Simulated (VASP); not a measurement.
Li2VO2F (space group Immm): computed properties

The numbers are results of PBEsol GGA, VASP's PBE PAW potentials (set 64) (plane waves; VASP), not measurements.

```
Property                                                                                  Result
----------------------------------  ------------------------------------------------------------
space group                                                                            Immm (71)
cell                                a = 2.8192 Å, b = 4.1098 Å, c = 9.0038 Å, α = β = γ = 90.00°
volume per atom                                                                     8.69 Å³/atom
band gap (over mesh and band path)                      none (metal, semimetal or under 0.01 eV)
moment per Li2VO2F                                                                       2.00 μB
density                                                                               3.69 g/cm³
```

```yaml
crystal:
  lattice:
    - [-1.40961, 2.05490, 4.50189]
    - [1.40961, -2.05490, 4.50189]
    - [1.40961, 2.05490, -4.50189]
  atoms:
    - { symbol: Li, position: [0.69175, 0.69175, 0.00000] }
    - { symbol: Li, position: [0.30825, 0.30825, 0.00000] }
    - { symbol: V, position: [0.00000, 0.00000, 0.00000] }
    - { symbol: O, position: [0.84733, 0.34733, 0.50000] }
    - { symbol: O, position: [0.15267, 0.65267, 0.50000] }
    - { symbol: F, position: [0.50000, 0.00000, 0.50000] }
```

The run has a spin-polarised start. Other spin orders were not tried in this run.

The structure comes from a computed database's Li2VO2F entry (Immm); how it stands against other phases isn't given here. It was relaxed first, which changed the volume by -7 %. Symmetry was kept, so distortions that lower it aren't found.
